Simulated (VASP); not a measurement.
Given:

```xyz
2
Lattice="0.0000 2.6024 2.6024 2.6024 0.0000 2.6024 2.6024 2.6024 0.0000" Properties=species:S:1:pos:R:3 pbc="T T T"
Sr     0.0000     0.0000     0.0000
O      2.6024     2.6024     2.6024
```

The numbers are results of PBE GGA, VASP's PBE PAW potentials (set 64) (plane waves; VASP 6.6.1), not measurements. Settings: 600 eV cut-off, 8×8×8 Γ-centred mesh, Gaussian smearing of 0.050 eV, potentials Sr_sv O.

Stress in GPa, positive for a compressed cell; the cube axes lie along x, y and z, and the ions stay on their sites.

```json
[
 {"strain": "none", "σxx": "-0.06", "σyy": "-0.06", "σzz": "-0.06"},
 {"strain": "εxx = -1.5 %, εzz = -1.5 %", "σxx": "3.40", "σyy": "1.37", "σzz": "3.40"},
 {"strain": "εzz = -2.0 %", "σxx": "0.90", "σyy": "0.90", "σzz": "3.63"}
]
```

Q: Fit C11 and C12 to these rows, and predict the stress for εxx = -4.0 %.

A: Least squares on Δσ_i = −C11 ε_i − C12 (ε_j + ε_k) over all components shown gives C11 = 184 GPa and C12 = 48 GPa, and so σxx, σyy, σzz = 7.29, 1.85, 1.85 GPa. The run gave 8.38, 1.95, 1.95 GPa; the difference holds the non-linear terms and numerical noise.

Left out are shears, moved atoms, failed runs and, from the fit, strains over 2.5 %.

The compound is SrO in the rock salt structure.
